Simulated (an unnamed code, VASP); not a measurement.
# One calculation of Si2GeC3, two programs

```xyz
12
Lattice="3.1498 0.0000 0.0000 -1.5749 2.7278 0.0000 0.0000 0.0000 15.4555" Properties=species:S:1:pos:R:3 pbc="T T T"
Si    0.0000    0.0000    1.9013
Si    0.0000    0.0000    9.6290
Si    0.0000    1.8185   14.8340
Si    1.5749    0.9093    7.1063
Ge    0.0000    1.8185    4.5184
Ge    1.5749    0.9093   12.2461
C     0.0000    0.0000   15.4474
C     0.0000    0.0000    7.7197
C     0.0000    1.8185    2.5120
C     1.5749    0.9093   10.2397
C     0.0000    1.8185   12.9491
C     1.5749    0.9093    5.2214
```

Alike in both runs: task relaxation of cell and atoms; functional PBE; k mesh 12 × 12 × 2; occupations gaussian, width 0.02 eV; no spin polarisation.

```csv
,VASP,unnamed code
version,VASP 6.6.1,unnamed code
potentials or method,"VASP PAW PBE potentials, release 64 (Si, Ge_d, C)","scalar-relativistic, plane waves, PAW"
plane-wave cutoff (eV),600,420
valence electrons in the cell,68,68
```

VASP gave:

- gap on the k mesh at the Fermi level, each at its own relaxed structure (eV): 2.03
- relaxed volume (Å³/atom): 11.05
- relaxed cell length with the largest relative difference (Å): 15.451

**Question.** What did the unnamed code give for the same quantities?

**Answer.** gap on the k mesh at the Fermi level, each at its own relaxed structure (eV): 2.02; relaxed volume (Å³/atom): 11.06; relaxed cell length with the largest relative difference (Å): 15.459.

A k mesh can miss the band edges. Expect the measured gap to be larger: semilocal functionals such as PBE lack the derivative discontinuity.

Time and hardware:

- unnamed code: 133 s of wall time on 1 thread of an Arm Neoverse V1, started by `dft run input.yaml --threads 1 --pin off --max-ram 2560MiB --backend cpu --events-out ev --progress --plain --runs-dir out`.

Each time is that of a single run on a shared host, so it is rough. The unnamed code's time covers its whole relaxation, of 5 steps. The unnamed code was a development build.
